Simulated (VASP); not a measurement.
# Adsorption sites of S on Pd(111), part 3 of 8

Which site of Pd(111) does S prefer, and what does it do to the work function?

VASP 6.6.1, plane waves and PAW; the level of theory is named at each step.

So far. Step 4 (Relaxing the slab): The start already met the threshold, so nothing moved, which says little where the restoring forces are soft. Step 5 (Potential and states of the slab): The vacuum level lies 5.43 eV above the Fermi level at the upper face; both faces agree, as the slab has next to no dipole.

**6. Relaxing the atoms**

This step: PBEsol; plane waves and PAW (S) (VASP 6.6.1).

System of this step: S8. The cell holds 8 atoms: 8 S. Its edges and angles: a = 14.000 Å, b = 14.500 Å, c = 11.000 Å, α = 90.0°, β = 90.0°, γ = 90.0°. Vacuum lies along a, b and c.

The reference for S is the S8 molecule, relaxed in a box at the cutoff of the large cell.

The input, INCAR:

```
SYSTEM = S
PREC = Normal
ENCUT = 320
EDIFF = 1E-05
NELM = 120
ISMEAR = 0
SIGMA = 0.01
LREAL = .FALSE.
ALGO = Fast
GGA = PS
NBANDS = 32
LORBIT = 11
LWAVE = .FALSE.
LCHARG = .FALSE.
NCORE = 4
IBRION = 2
NSW = 30
ISIF = 2
EDIFFG = -0.03
POTIM = 0.4
MAXMIX = 40
ISYM = 0
```

The input, POSCAR:

```
S
1.0
   14.0000000000      0.0000000000      0.0000000000
    0.0000000000     14.5000000000      0.0000000000
    0.0000000000      0.0000000000     11.0000000000
S
8
Direct
    0.6692857100      0.5000000000      0.5454545500
    0.6197030800      0.6155753800      0.4545454500
    0.5000000000      0.6634482800      0.5454545500
    0.3802969200      0.6155753800      0.4545454500
    0.3307142900      0.5000000000      0.5454545500
    0.3802969200      0.3844246200      0.4545454500
    0.5000000000      0.3365517200      0.5454545500
    0.6197030800      0.3844246200      0.4545454500
```

The input, KPOINTS:

```
Automatic mesh
0
Gamma
1 1 1
0 0 0
```

PAW data sets: S (PBE family, release 64).

The run is started by

```sh
$ mpirun -np 4 vasp_gam
```

The log of the run:

```text
[banner, memory and clock lines left out]
running    4 mpi-ranks, on    1 nodes
 distrk:  each k-point on    4 cores,    1 groups
 distr:  one band on    4 cores,    1 groups

 POSCAR found type information on POSCAR S
 POSCAR found :  1 types and       8 ions
 [... a notice as in an earlier step ...]

 LDA part: xc-table for (Slater+PW92), standard interpolation
 POSCAR, INCAR and KPOINTS ok, starting setup
 FFT: planning ... GRIDC
 FFT: planning ... GRID_SOFT
 FFT: planning ... GRID
 WAVECAR not read
 entering main loop
       N       E                     dE             d eps       ncg     rms          rms(c)
DAV:   1     0.382713077247E+03    0.38271E+03   -0.10766E+04    80   0.657E+02
DAV:   2     0.720770189905E+02   -0.31064E+03   -0.29416E+03   112   0.126E+02
DAV:   3    -0.284244216030E+02   -0.10050E+03   -0.10010E+03    80   0.889E+01
DAV:   4    -0.350624759522E+02   -0.66381E+01   -0.65563E+01    72   0.310E+01
DAV:   5    -0.352013910382E+02   -0.13892E+00   -0.13821E+00    88   0.447E+00    0.299E+01
RMM:   6    -0.349120817093E+02    0.28931E+00   -0.12056E-01    64   0.160E+00    0.177E+01
RMM:   7    -0.347825776603E+02    0.12950E+00   -0.32829E-01    64   0.250E+00    0.420E-01
RMM:   8    -0.347855489247E+02   -0.29713E-02   -0.36154E-02    67   0.103E+00    0.420E-01
RMM:   9    -0.347867255050E+02   -0.11766E-02   -0.93985E-03    73   0.424E-01    0.927E-02
RMM:  10    -0.347874459476E+02   -0.72044E-03   -0.12691E-03    76   0.181E-01    0.115E-01
RMM:  11    -0.347884406379E+02   -0.99469E-03   -0.26807E-04    61   0.650E-02    0.182E-02
RMM:  12    -0.347890467018E+02   -0.60606E-03   -0.12545E-04    58   0.394E-02    0.131E-02
RMM:  13    -0.347901556778E+02   -0.11090E-02   -0.33688E-04    58   0.493E-02    0.361E-02
RMM:  14    -0.347905010883E+02   -0.34541E-03   -0.56518E-05    52   0.261E-02    0.108E-02
RMM:  15    -0.347907445365E+02   -0.24345E-03   -0.23134E-05    44   0.146E-02    0.799E-03
RMM:  16    -0.347908934870E+02   -0.14895E-03   -0.17111E-05    43   0.114E-02    0.955E-03
RMM:  17    -0.347910526737E+02   -0.15919E-03   -0.12247E-05    36   0.989E-03    0.105E-03
RMM:  18    -0.347910902742E+02   -0.37601E-04   -0.40999E-06    31   0.622E-03    0.172E-03
RMM:  19    -0.347911125643E+02   -0.22290E-04   -0.21896E-06    26   0.479E-03    0.475E-04
RMM:  20    -0.347911201815E+02   -0.76172E-05   -0.11208E-06    24   0.407E-03
   1 F= -.34791120E+02 E0= -.34791120E+02  d E =-.347911E+02
 curvature:   0.00 expect dE= 0.000E+00 dE for cont linesearch  0.000E+00
 trial: gam= 0.00000 g(F)=  0.738E-01 g(S)=  0.000E+00 ort = 0.000E+00 (trialstep = 0.100E+01)
 search vector abs. value=  0.738E-01
 bond charge predicted
       N       E                     dE             d eps       ncg     rms          rms(c)
DAV:   1    -0.348093546788E+02   -0.18242E-01   -0.31887E+00    72   0.736E+00    0.210E+00
RMM:   2    -0.348238546100E+02   -0.14500E-01   -0.19003E-01    64   0.219E+00    0.150E+00
RMM:   3    -0.348273205359E+02   -0.34659E-02   -0.47436E-02    65   0.107E+00    0.395E-01
RMM:   4    -0.348276568946E+02   -0.33636E-03   -0.76621E-03    71   0.481E-01    0.233E-01
RMM:   5    -0.348273925426E+02    0.26435E-03   -0.16357E-03    64   0.223E-01    0.125E-01
RMM:   6    -0.348275653026E+02   -0.17276E-03   -0.61294E-04    66   0.126E-01    0.121E-01
RMM:   7    -0.348277268004E+02   -0.16150E-03   -0.36170E-04    65   0.774E-02    0.906E-02
RMM:   8    -0.348277010010E+02    0.25799E-04   -0.65692E-05    59   0.400E-02    0.172E-02
RMM:   9    -0.348277587461E+02   -0.57745E-04   -0.27560E-05    48   0.234E-02    0.115E-02
RMM:  10    -0.348277720021E+02   -0.13256E-04   -0.73599E-06    40   0.122E-02    0.716E-03
RMM:  11    -0.348278090924E+02   -0.37090E-04   -0.14259E-05    40   0.125E-02    0.103E-02
RMM:  12    -0.348278311109E+02   -0.22019E-04   -0.50450E-06    39   0.810E-03    0.596E-03
RMM:  13    -0.348278420599E+02   -0.10949E-04   -0.23923E-06    32   0.520E-03    0.419E-03
RMM:  14    -0.348278449351E+02   -0.28751E-05   -0.26864E-06    35   0.531E-03
   2 F= -.34827845E+02 E0= -.34827845E+02  d E =-.367248E-01
 trial-energy change:   -0.036725  1 .order   -0.036334   -0.073848    0.001181
 step:   0.9847(harm=  0.9843)  dis= 0.01710  next Energy=   -34.827854 (dE=-0.367E-01)
 reached required accuracy - stopping structural energy minimisation
```

Wall time 7.8 s (4 MPI ranks of AMD EPYC 9R45, shared host); peak memory 0.72 GiB; 27 s of CPU time.

OUTCAR, selected parts (step 6):

```text
   k-points           NKPTS =      1   k-points in BZ     NKDIM =      1   number of bands    NBANDS=     32

   ENCUT  =  320.0 eV  23.52 Ry    4.85 a.u.  20.42 21.15 16.04*2*pi/ulx,y,z

   NELECT =      48.0000    total number of electrons

 E-fermi :  -5.7006

 k-point     1 :       0.0000    0.0000    0.0000
  band No.  band energies     occupation
    ...
     20      -6.1351      2.00000
     21      -6.1349      2.00000
     22      -5.8712      2.00000
     23      -5.8712      2.00000
     24      -5.7516      2.00000
     25      -2.3764      0.00000
     26      -2.3761      0.00000
     27      -2.0349      0.00000
     28      -1.1812      0.00000
     29      -1.1805      0.00000
    ...

  Total       -0.2970817     -0.2998248     -0.2694427     -0.0000227      0.0001793      0.0001247
  in kB       -0.2131561     -0.2151242     -0.1933251     -0.0000163      0.0001286      0.0000895
  external PRESSURE =      -0.2072018 kB  Pullay stress =       0.0000000 kB

 POSITION                                       TOTAL-FORCE (eV/Angst)
 -----------------------------------------------------------------------------------
      9.36262      7.25000      5.98263        -0.002109      0.000016      0.008606
      8.67055      8.92065      5.01736        -0.001748     -0.001322     -0.009405
      7.00000      9.61259      5.98264         0.000100     -0.001711      0.010170
      5.32945      8.92065      5.01736         0.001615     -0.001401     -0.009370
      4.63738      7.25000      5.98263         0.002105      0.000142      0.008575
      5.32945      5.57936      5.01736         0.001754      0.001268     -0.009362
      7.00000      4.88741      5.98265         0.000040      0.001744      0.010116
      8.67056      5.57936      5.01736        -0.001757      0.001263     -0.009329
 -----------------------------------------------------------------------------------
    total drift:                                0.000071      0.000090      0.000953

  FREE ENERGIE OF THE ION-ELECTRON SYSTEM (eV)
  ---------------------------------------------------
  free  energy   TOTEN  =       -34.8278449351 eV

  energy  without entropy=      -34.8278449351  energy(sigma->0) =      -34.82784494

[... 1 part as in an earlier step ...]

[... 7 further parts left out ...]
```

CONTCAR:

```
S
   1.00000000000000
    14.0000000000000000    0.0000000000000000    0.0000000000000000
     0.0000000000000000   14.5000000000000000    0.0000000000000000
     0.0000000000000000    0.0000000000000000   11.0000000000000000
  S
     8
Direct
     0.6687585744392530    0.4999997418798112    0.5438752533449961
     0.6193250787846296    0.6152171327396976    0.4561237700910387
     0.4999999363060837    0.6629374006476055    0.5438766960844310
     0.3806748350444651    0.6152170773319127    0.4561238652058783
     0.3312414550127352    0.4999998012194644    0.5438755708273607
     0.3806749055649682    0.3847831614854393    0.4561237504308965
     0.4999997601514584    0.3370624527252247    0.5438772909457077
     0.6193254546964065    0.3847832319708447    0.4561238030696911
```

Step by step:

```tsv
step	energy less that of the first step (eV)	largest force (eV/Å)
1	0.0000	0.4892
2	-0.0367	0.0103
```

The atoms that moved most (Å):

```tsv
atom	dx	dy	dz	length
S6	0.005	0.005	0.017	0.019
S4	0.005	-0.005	0.017	0.019
S8	-0.005	0.005	0.017	0.019
S2	-0.005	-0.005	0.017	0.019
S1	-0.007	0.000	-0.017	0.019
S5	0.007	0.000	-0.017	0.019
S3	0.000	-0.007	-0.017	0.019
S7	0.000	0.007	-0.017	0.019
```

The relaxed structure:

```cif
data_structure
_symmetry_space_group_name_H-M 'P 1'
_symmetry_Int_Tables_number 1
_cell_length_a 14.0000
_cell_length_b 14.5000
_cell_length_c 11.0000
_cell_angle_alpha 90.000
_cell_angle_beta 90.000
_cell_angle_gamma 90.000
_cell_volume 2233.00
loop_
_atom_site_label
_atom_site_type_symbol
_atom_site_fract_x
_atom_site_fract_y
_atom_site_fract_z
_atom_site_occupancy
S1 S 0.66876 0.50000 0.54388 1
S2 S 0.61933 0.61522 0.45612 1
S3 S 0.50000 0.66294 0.54388 1
S4 S 0.38067 0.61522 0.45612 1
S5 S 0.33124 0.50000 0.54388 1
S6 S 0.38067 0.38478 0.45612 1
S7 S 0.50000 0.33706 0.54388 1
S8 S 0.61933 0.38478 0.45612 1
```

Numbers from this step:

| Item | Value |
| --- | --- |
| electronic cycles | 34 |
| electrons | 48 |
| free energy (TOTEN) | -34.83 eV |
| gap between the highest filled and lowest empty level | 3.375 eV |

The run ended after 2 ionic steps, 0.037 eV below its first step, once the forces on the free atoms met EDIFFG = -0.03.

Energy at zero smearing: -34.82784 eV.

[end of part 3 of 8]

[Lines on the potential files, build, host, timing and source positions are cut from VASP's logs without a mark.]

[Logs are printed without paths, hosts, clocks, repeated set-up lines and the standing remarks that a program may print on its own settings, such as how far it seeks lower states.]

[Hosts, paths, dates, database ids (printed as entryN), source tags and the programs' standing remarks are cut or masked in the printed files.]

[Runs that stopped without an error message from VASP are left out.]

[In band tables of VASP the shares of atoms and orbitals are scaled to a sum of 1 inside the atoms' spheres.]
